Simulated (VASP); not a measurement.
These are r2SCAN meta-GGA, VASP's PBE PAW potentials (set 64) (plane waves; VASP) values and carry that method's errors.

VASP input:

### INCAR
```
SYSTEM = Eu
PREC = Accurate; ENCUT = 400; LREAL = .FALSE.
LASPH = .TRUE.
EDIFF = 1E-6; NELM = 100; ALGO = Normal
LMAXMIX = 6; LMIXTAU = .TRUE.
ISMEAR = 1; SIGMA = 0.1
METAGGA = R2SCAN
IBRION = 2; NSW = 60; ISIF = 3
EDIFFG = -0.01
LWAVE = .FALSE.; LCHARG = .FALSE.
```

**KPOINTS**
```
kpoints
0
Gamma
 10 10 10
0 0 0
```

File POSCAR:
```
Eu
1
   -2.2900000000     2.2900000000     2.2900000000
    2.2900000000    -2.2900000000     2.2900000000
    2.2900000000     2.2900000000    -2.2900000000
Eu
1
Direct
  0.0000000000   0.0000000000   0.0000000000
```

POTCAR, in this order: Eu_2 (PBE.64 set). Program: vasp_std.

Output

OSZICAR:
```
       N       E                     dE             d eps       ncg     rms          rms(c)
DAV:   1    -0.185588634673E+02   -0.18559E+02   -0.35815E+03   784   0.700E+02
DAV:   2    -0.274358672954E+02   -0.88770E+01   -0.87613E+01  1136   0.111E+02
DAV:   3    -0.276066107262E+02   -0.17074E+00   -0.15141E+00  1016   0.924E+00
DAV:   4    -0.276080673807E+02   -0.14567E-02   -0.14560E-02  1184   0.121E+00
DAV:   5    -0.276080773392E+02   -0.99584E-05   -0.99585E-05  1064   0.722E-02    0.766E+00
DAV:   6    -0.269924605705E+02    0.61562E+00   -0.34870E-01  1008   0.634E+00    0.414E+00
DAV:   7    -0.271993221703E+02   -0.20686E+00   -0.98454E-02  1104   0.346E+00    0.539E-01
DAV:   8    -0.270220675540E+02    0.17725E+00   -0.44218E-02  1120   0.255E+00    0.570E-02
DAV:   9    -0.271514485917E+02   -0.12938E+00   -0.48970E-02   752   0.179E+00    0.149E-01
DAV:  10    -0.271537957624E+02   -0.23472E-02   -0.92196E-04  1336   0.292E-01    0.103E-01
DAV:  11    -0.271479866357E+02    0.58091E-02   -0.13252E-04   752   0.141E-01    0.132E-01
DAV:  12    -0.271347671474E+02    0.13219E-01   -0.28778E-03   976   0.431E-01    0.122E-01
DAV:  13    -0.271352321541E+02   -0.46501E-03   -0.40949E-05  1048   0.623E-02    0.989E-02
DAV:  14    -0.271331974795E+02    0.20347E-02   -0.10988E-03   768   0.252E-01    0.899E-02
DAV:  15    -0.271332444080E+02   -0.46928E-04   -0.21056E-05  1360   0.408E-02    0.588E-02
DAV:  16    -0.271332595785E+02   -0.15170E-04   -0.19408E-05   832   0.460E-02    0.373E-02
DAV:  17    -0.271332727288E+02   -0.13150E-04   -0.26700E-06   784   0.192E-02    0.309E-02
DAV:  18    -0.271332636001E+02    0.91288E-05   -0.18937E-05   768   0.400E-02    0.806E-03
DAV:  19    -0.271332639562E+02   -0.35615E-06   -0.11294E-06  1384   0.135E-02
   1 F= -.27133264E+02 E0= -.27133146E+02  d E =-.271333E+02
       N       E                     dE             d eps       ncg     rms          rms(c)
DAV:   1    -0.271980823868E+02   -0.64819E-01   -0.12640E+00   824   0.116E+01    0.989E-01
DAV:   2    -0.271585177174E+02    0.39565E-01   -0.41229E-02  1120   0.214E+00    0.542E-01
DAV:   3    -0.271413905544E+02    0.17127E-01   -0.52238E-02  1160   0.218E+00    0.275E-01
DAV:   4    -0.271433696360E+02   -0.19791E-02   -0.74275E-04   776   0.271E-01    0.226E-01
DAV:   5    -0.271418440861E+02    0.15255E-02   -0.16528E-03   888   0.437E-01    0.506E-02
DAV:   6    -0.271436796019E+02   -0.18355E-02   -0.19644E-03   768   0.485E-01    0.619E-03
DAV:   7    -0.271437138432E+02   -0.34241E-04   -0.66121E-05  1064   0.844E-02    0.508E-03
DAV:   8    -0.271437114919E+02    0.23513E-05   -0.46159E-06  1072   0.238E-02    0.233E-03
DAV:   9    -0.271437099016E+02    0.15903E-05   -0.20612E-06   888   0.173E-02    0.205E-04
DAV:  10    -0.271437101765E+02   -0.27489E-06   -0.82682E-08   416   0.445E-03
   2 F= -.27143710E+02 E0= -.27143716E+02  d E =-.104462E-01
       N       E                     dE             d eps       ncg     rms          rms(c)
DAV:   1    -0.271826072997E+02   -0.38897E-01   -0.84445E-01   824   0.956E+00    0.812E-01
DAV:   2    -0.271561367548E+02    0.26471E-01   -0.28161E-02  1120   0.179E+00    0.442E-01
DAV:   3    -0.271449068091E+02    0.11230E-01   -0.34550E-02  1160   0.179E+00    0.224E-01
DAV:   4    -0.271462387316E+02   -0.13319E-02   -0.50302E-04   768   0.225E-01    0.182E-01
DAV:   5    -0.271453300007E+02    0.90873E-03   -0.97943E-04   912   0.343E-01    0.389E-02
DAV:   6    -0.271464404671E+02   -0.11105E-02   -0.11151E-03   784   0.371E-01    0.501E-03
DAV:   7    -0.271464577331E+02   -0.17266E-04   -0.36751E-05  1024   0.626E-02    0.441E-03
DAV:   8    -0.271464561115E+02    0.16216E-05   -0.29980E-06  1032   0.199E-02    0.203E-03
DAV:   9    -0.271464547890E+02    0.13224E-05   -0.12313E-06   704   0.139E-02    0.239E-04
DAV:  10    -0.271464549301E+02   -0.14103E-06   -0.78518E-08   408   0.441E-03
   3 F= -.27146455E+02 E0= -.27146326E+02  d E =-.131910E-01
```

OUTCAR:
```
------------------------ aborting loop because EDIFF is reached ----------------------------------------
  FORCE on cell =-STRESS in cart. coord.  units (eV):
  Direction    XX          YY          ZZ          XY          YZ          ZX
  --------------------------------------------------------------------------------------
  Total       -0.0042559     -0.0042559     -0.0042559      0.0000000      0.0000000      0.0000000
  in kB       -0.1541640     -0.1541640     -0.1541640      0.0000000      0.0000000      0.0000000
  external PRESSURE =      -0.1541640 kB  Pullay stress =       0.0000000 kB
  volume of cell :       44.23
      direct lattice vectors                 reciprocal lattice vectors
    -2.227850360  2.227850360  2.227850360     0.000000000  0.224431591  0.224431591
     2.227850360 -2.227850360  2.227850360     0.224431591  0.000000000  0.224431591
     2.227850360  2.227850360 -2.227850360     0.224431591  0.224431591  0.000000000
 POSITION                                       TOTAL-FORCE (eV/Angst)
 -----------------------------------------------------------------------------------
      0.00000      0.00000      0.00000        -0.000000      0.000000     -0.000000
 -----------------------------------------------------------------------------------
    total drift:                                0.000000      0.000000      0.000000
  FREE ENERGIE OF THE ION-ELECTRON SYSTEM (eV)
  ---------------------------------------------------
  free  energy   TOTEN  =       -27.1464549301 eV

  energy  without entropy=      -27.1460683831  energy(sigma->0) =      -27.14632608

 reached required accuracy - stopping structural energy minimisation
```
(Selected blocks of OUTCAR.)

**CONTCAR**
```
Eu
   1.00000000000000
    -2.2278503602579565    2.2278503602579565    2.2278503602579565
     2.2278503602579565   -2.2278503602579565    2.2278503602579565
     2.2278503602579565    2.2278503602579565   -2.2278503602579565
  Eu
     1
Direct
     0.0000000000000000    0.0000000000000000    0.0000000000000000
```

File OUTCAR:
```
 val. band max:        1.7460949190   @ k =   0.3000   0.3000   0.0000

 cond. band min:       1.7714556827   @ k =  -0.4000  -0.4000   0.1000


 Fermi energy:         1.7515827756

 k-point     1 :       0.0000    0.0000    0.0000
  band No.  band energies     occupation
      1     -17.6789      2.00000
      2     -17.6789      2.00000
      3     -17.6789      2.00000
      4      -2.2386      2.00000
      5       4.6041      0.00000
      6       4.6041      0.00000
      7       4.6041      0.00000
      8       6.2553      0.00000

 k-point     2 :       0.1000    0.0000    0.0000
  band No.  band energies     occupation
      1     -17.7240      2.00000
      2     -17.6925      2.00000
      3     -17.6793      2.00000
      4      -2.0061      2.00000
      5       4.4007      0.00000
      6       4.4570      0.00000
      7       4.8349      0.00000
      8       5.9747      0.00000

 k-point     3 :       0.2000    0.0000    0.0000
  band No.  band energies     occupation
      1     -17.8393      2.00000
      2     -17.7279      2.00000
      3     -17.6802      2.00000
      4      -1.3591      2.00000
      5       3.8507      0.00000
      6       3.9478      0.00000
      7       5.5105      0.00000
      8       5.8799      0.00000

 k-point     4 :       0.3000    0.0000    0.0000
  band No.  band energies     occupation
      1     -17.9767      2.00000
      2     -17.7711      2.00000
      3     -17.6814      2.00000
      4      -0.4639      2.00000
      5       3.1444     -0.00000
      6       3.4914     -0.00000
      7       6.1224      0.00000
      8       6.4425      0.00000

 k-point     5 :       0.4000    0.0000    0.0000
  band No.  band energies     occupation
      1     -18.0841      2.00000
      2     -17.8057      2.00000
      3     -17.6824      2.00000
      4       0.3385      2.00000
      5       2.7880     -0.00000
      6       3.1767     -0.00000
      7       6.2721      0.00000
...
```

The 4f electrons are frozen in the core of the lanthanide potential, so 4f levels and their magnetism are missing. Eu is a metal: the band edges printed above are read off the k-mesh, and the small step between them is no real gap. Energy and stress use the plane-wave basis of the starting cell.

The compound is Eu in the bcc structure. This run relaxes it. Symmetry was kept, so distortions that lower it aren't found.
